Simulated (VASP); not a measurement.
# SiGeO4 (an interface model) in VASP: single point with PBE

Aim: the single point of SiGeO4 (an interface model) with PBE.

All numbers are computed with VASP 6.6.1; they aren't measurements. Logs are shortened: lines on timing, memory, paths and dates and some standing lists are left out, and cuts for length are marked.

**1. The crystal as given**

The cell holds a interface, 24 atoms: a = 4.481 Å, b = 4.481 Å, c = 11.073 Å, α = 90.00°, β = 90.00°, γ = 90.00°.

The cell was built by a generator and needn't be a form met in nature.

**2. Single point, PBE**

INCAR

```
SYSTEM = SiGeO4
ALGO = Fast
EDIFF = 1E-6
ENCUT = 520
GGA = PE
ISIF = 2
ISMEAR = 0
LASPH = .True.
LCHARG = .False.
LREAL = Auto
LWAVE = .False.
NBANDS = 102
NELM = 100
PREC = Accurate
SIGMA = 0.03
```

KPOINTS

```
k-points
0
Gamma
  6 6 4
  0 0 0
```

POSCAR

```
SiGeO4
1.0
    4.4811150335      0.0000000000      0.0000000000
    0.0000000000      4.4811150335      0.0000000000
    0.0000000000      0.0000000000     11.0728155323
Ge O Si
4 16 4
Direct
    0.0000000000      0.0000000000      0.0000000000
    0.5000000000      0.5000000000      0.1312902480
    0.0000000000      0.0000000000      0.2625804960
    0.5000000000      0.5000000000      0.3938707440
    0.6940000000      0.6940000000      0.0000000000
    0.3060000000      0.3060000000      0.0000000000
    0.8060000000      0.1940000000      0.1312902480
    0.1940000000      0.8060000000      0.1312902480
    0.6940000000      0.6940000000      0.2625804960
    0.3060000000      0.3060000000      0.2625804960
    0.8060000000      0.1940000000      0.3938707440
    0.1940000000      0.8060000000      0.3938707440
    0.6940000000      0.6940000000      0.5191776270
    0.3060000000      0.3060000000      0.5191776270
    0.8060000000      0.1940000000      0.6376827903
    0.1940000000      0.8060000000      0.6376827903
    0.6940000000      0.6940000000      0.7561879537
    0.3060000000      0.3060000000      0.7561879537
    0.8060000000      0.1940000000      0.8746931170
    0.1940000000      0.8060000000      0.8746931170
    0.0000000000      0.0000000000      0.5191776270
    0.5000000000      0.5000000000      0.6376827903
    0.0000000000      0.0000000000      0.7561879537
    0.5000000000      0.5000000000      0.8746931170
```

Potentials or basis: VASP PAW PBE potentials, release 64 (Ge_d, O, Si).

The run is started by

```bash
$ cat potpaw_PBE.64/Ge_d/POTCAR potpaw_PBE.64/O/POTCAR potpaw_PBE.64/Si/POTCAR > POTCAR
$ mpirun -np 1 vasp_std > vasp.out
```

OUTCAR:

```text
SYSTEM = SiGeO4
   EDIFF = 1E-6
   ENCUT = 520
   GGA = PE
   ISIF = 2
   ISMEAR = 0
   LASPH = .True.
   LREAL = Auto
   NELM = 100
   PREC = Accurate

 ion  position               nearest neighbor table
   1  0.000  0.000  0.000-  19 1.85  20 1.85   7 1.90   8 1.90   5 1.94   6 1.94  23 2.70   3 2.91

   2  0.500  0.500  0.131-   5 1.90   6 1.90   9 1.90  10 1.90   7 1.94   8 1.94  24 2.84   4 2.91

   3  0.000  0.000  0.263-   7 1.90   8 1.90  11 1.90  12 1.90   9 1.94  10 1.94  21 2.84   1 2.91
[... 23 lines left out ...]
  23  0.000  0.000  0.756-  19 1.80  20 1.80  15 1.80  16 1.80  17 1.94  18 1.94  21 2.62   1 2.70

  24  0.500  0.500  0.875-  17 1.80  18 1.80   5 1.85   6 1.85  19 1.94  20 1.94  22 2.62   2 2.84

  LATTYP: Found a simple tetragonal cell.
 ALAT       =     4.4811150335
 C/A-ratio  =     2.4709956003

  Lattice vectors:

 A1 = (   4.4811150335,   0.0000000000,   0.0000000000)
 A2 = (   0.0000000000,   4.4811150335,   0.0000000000)
 A3 = (   0.0000000000,   0.0000000000,  11.0728155323)

Analysis of symmetry for initial positions (statically):
=====================================================================
 Subroutine PRICEL returns:
 Original cell was already a primitive cell.

 Routine SETGRP: Setting up the symmetry group for a
 simple tetragonal supercell.

 Subroutine GETGRP returns: Found  8 space group operations
 (whereof  4 operations were pure point group operations)
 out of a pool of 16 trial point group operations.

The static configuration has the point symmetry C_2v.
 The point group associated with its full space group is D_2d.

Analysis of symmetry for dynamics (positions and initial velocities):
=====================================================================
 Subroutine PRICEL returns:
 Original cell was already a primitive cell.

 Routine SETGRP: Setting up the symmetry group for a
 simple tetragonal supercell.

 Subroutine GETGRP returns: Found  8 space group operations
 (whereof  4 operations were pure point group operations)
 out of a pool of 16 trial point group operations.

The dynamic configuration has the point symmetry C_2v.
 The point group associated with its full space group is D_2d.

 Subroutine INISYM returns: Found  8 space group operations
 (whereof  4 operations are pure point group operations),
 and found     1 'primitive' translations

----------------------------------------------------------------------------------------

                                     Primitive cell

[... 143 lines left out ...]
   TEBEG  =    0.0;   TEEND  =   0.0 temperature during run
   PSTRESS=    0.0 pullay stress
   NELECT =     168.0000    total number of electrons
   NUPDOWN=      -1.0000    fix difference up-down
   EMIN   =  10.00;   EMAX   =-10.00  energy-range for DOS
   EFERMI =   0.00;   METHOD = LEGACY
   ISMEAR =     0;   SIGMA  =   0.03  broadening in eV -4-tet -1-fermi 0-gaus
   EFERMI_NEDOS =   21; number of points for ismear=-14 and -15
   IALGO  =     68    algorithm
   IMIX   =      4    mixing-type and parameters
     AMIX     =   0.40;   BMIX     =  1.00
     AMIX_MAG =   1.60;   BMIX_MAG =  1.00
  volume/ion in A,a.u.               =       9.26        62.52
  Fermi-wavevector in a.u.,A,eV,Ry     =   1.491081  2.817734 30.250131  2.223322
  Thomas-Fermi vector in A             =   2.603781
   LORBIT       =      0    0 simple, 1 ext, 2 COOP (PROOUT), +10 PAW based schemes
   GGA     = PE    functional components
   LHFCALC =     F    Hartree Fock is set to
   AEXX    =    0.0000 exact exchange contribution
   IVDW    =     0    specifies the selected vdW correction
   LEPSILON=     F    determine dielectric tensor
   LRPA    =     F    only Hartree local field effects (RPA)
 non-spin polarized calculation
 RMM-DIIS sequential band-by-band and
 Gauss-broadening in eV      SIGMA  =   0.03
  energy-cutoff  :      520.00
  volume of cell :      222.35
 maximum number of plane-waves:      6045
 NGX is ok and might be reduce to    36
   NGX = 17   NGY = 17   NGZ = 41

 number of electron     167.9999910 magnetization

 Free energy of the ion-electron system (eV)
  ---------------------------------------------------
  ext. energy  EPLUGINS =         0.00000000
  ---------------------------------------------------
  free energy    TOTEN  =      -168.31095184 eV

  energy without entropy =     -168.31095184  energy(sigma->0) =     -168.31095184

 E-fermi :   6.0040     XC(G=0): -11.7686

 val. band max:        5.8452951885   @ k =   0.0000   0.0000   0.0000
 cond. band min:       8.0408167771   @ k =   0.0000   0.0000   0.0000
 fundamental gap:      2.1955215886
 Fermi energy:         6.0039586403

 k-point     1 :       0.0000    0.0000    0.0000
  band No.  band energies     occupation
      1     -18.5615      2.00000
      2     -18.5055      2.00000
      3     -18.5055      2.00000
      4     -18.4625      2.00000
      5     -18.3624      2.00000
      6     -18.3624      2.00000
[... 2365 lines left out ...]
     95      14.1870      0.00000
     96      14.1938      0.00000

 [... further k-points ...]

 [bands above 96 left out]

------------------------ aborting loop because EDIFF is reached ----------------------------------------

  FORCE on cell =-STRESS in cart. coord.  units (eV):
  Direction    XX          YY          ZZ          XY          YZ          ZX
  --------------------------------------------------------------------------------------
  -------------------------------------------------------------------------------------
  Total      -17.3803764    -17.3803764      0.0273269      0.0000000      0.0000000      0.0000000
  in kB     -125.2389761   -125.2389761      0.1969116      0.0000000      0.0000000      0.0000000
  external PRESSURE =     -83.4270136 kB  Pullay stress =       0.0000000 kB

 VOLUME and BASIS-vectors are now :
 -----------------------------------------------------------------------------
  energy-cutoff  :      520.00
  volume of cell :      222.35
      direct lattice vectors                 reciprocal lattice vectors
     4.481115034  0.000000000  0.000000000     0.223158743  0.000000000  0.000000000
     0.000000000  4.481115034  0.000000000     0.000000000  0.223158743  0.000000000
     0.000000000  0.000000000 11.072815532     0.000000000  0.000000000  0.090311267

 POSITION                                       TOTAL-FORCE (eV/Angst)
 -----------------------------------------------------------------------------------
      0.00000      0.00000      0.00000         0.000000      0.000000      1.531157
      2.24056      2.24056      1.45375         0.000000      0.000000      0.163747
      0.00000      0.00000      2.90751         0.000000      0.000000     -0.163747
      2.24056      2.24056      4.36126         0.000000      0.000000     -1.531157
      3.10989      3.10989      0.00000        -1.046011     -1.046011     -0.880710
      1.37122      1.37122      0.00000         1.046011      1.046011     -0.880710
[... 16 lines left out ...]
      0.00000      0.00000      8.37313         0.000000      0.000000      0.261477
      2.24056      2.24056      9.68532         0.000000      0.000000      1.404323
 -----------------------------------------------------------------------------------
    total drift:                               -0.000000     -0.000000      0.000880

  FREE ENERGIE OF THE ION-ELECTRON SYSTEM (eV)
  ---------------------------------------------------
  free  energy   TOTEN  =      -168.3109518429 eV

  energy  without entropy=     -168.3109518429  energy(sigma->0) =     -168.31095184
```

stdout:

```text
POSCAR found type information on POSCAR GeO Si
 POSCAR found :  3 types and      24 ions
 scaLAPACK will be used
 LDA part: xc-table for (Slater+PW92), standard interpolation
 POSCAR, INCAR and KPOINTS ok, starting setup
 FFT: planning ... GRIDC
 FFT: planning ... GRID_SOFT
 FFT: planning ... GRID
 WAVECAR not read
 entering main loop
WARNING in EDDRMM: call to ZHEGV failed, returncode =   6  3     76
WARNING in EDDRMM: call to ZHEGV failed, returncode =   6  3     62
WARNING in EDDRMM: call to ZHEGV failed, returncode =   6  3     69
WARNING in EDDRMM: call to ZHEGV failed, returncode =   6  3     73
WARNING in EDDRMM: call to ZHEGV failed, returncode =   8  4     89
WARNING in EDDRMM: call to ZHEGV failed, returncode =   6  3     75
WARNING in EDDRMM: call to ZHEGV failed, returncode =   6  3     77
```

Wall time 13 min (1 thread of Intel Xeon Platinum 8488C (Sapphire Rapids), shared host); peak memory 0.59 GiB.

What came out:

```
Free energy            : -168.3110 eV
Pressure               : -8.3 GPa
Largest force          : 1.722 eV/Å
Band gap on the k mesh : 2.20 eV, direct
```

Forces on the atoms (eV/Å):
```
Ge   0.000  0.000  1.531
Ge   0.000  0.000  0.164
Ge   0.000  0.000 -0.164
Ge   0.000  0.000 -1.531
O   -1.046 -1.046 -0.881
O    1.046  1.046 -0.881
O    0.131 -0.131  0.037
O   -0.131  0.131  0.037
O   -0.131 -0.131 -0.037
O    0.131  0.131 -0.037
O    1.046 -1.046  0.881
O   -1.046  1.046  0.881
O    0.050  0.050  0.901
O   -0.050 -0.050  0.901
O    0.996 -0.996 -0.110
O   -0.996  0.996 -0.110
O   -0.996 -0.996  0.110
O    0.996  0.996  0.110
O   -0.050  0.050 -0.901
O    0.050 -0.050 -0.901
Si   0.000  0.000 -1.404
Si   0.000  0.000 -0.261
Si   0.000  0.000  0.261
Si   0.000  0.000  1.404
```

Levels at points of the mesh, in eV from the valence-band top:
| k point | band 82 | band 83 | band 84 | band 85 | band 86 | band 87 |
| --- | --- | --- | --- | --- | --- | --- |
| (0.00, 0.00, 0.00) | -0.55 | -0.53 | 0.00 | 2.20 | 4.46 | 4.81 |
| (0.50, 0.00, 0.00) | -1.10 | -0.84 | -0.84 | 4.91 | 4.91 | 5.81 |
| (0.50, 0.50, 0.00) | -1.22 | -1.10 | -1.10 | 4.47 | 4.47 | 4.82 |
| (0.00, 0.00, 0.50) | -0.84 | -0.19 | -0.08 | 2.70 | 3.74 | 5.52 |
| (0.50, 0.00, 0.50) | -1.05 | -0.84 | -0.84 | 5.06 | 5.06 | 5.70 |
| (0.50, 0.50, 0.50) | -1.22 | -1.12 | -1.12 | 4.53 | 4.53 | 4.86 |
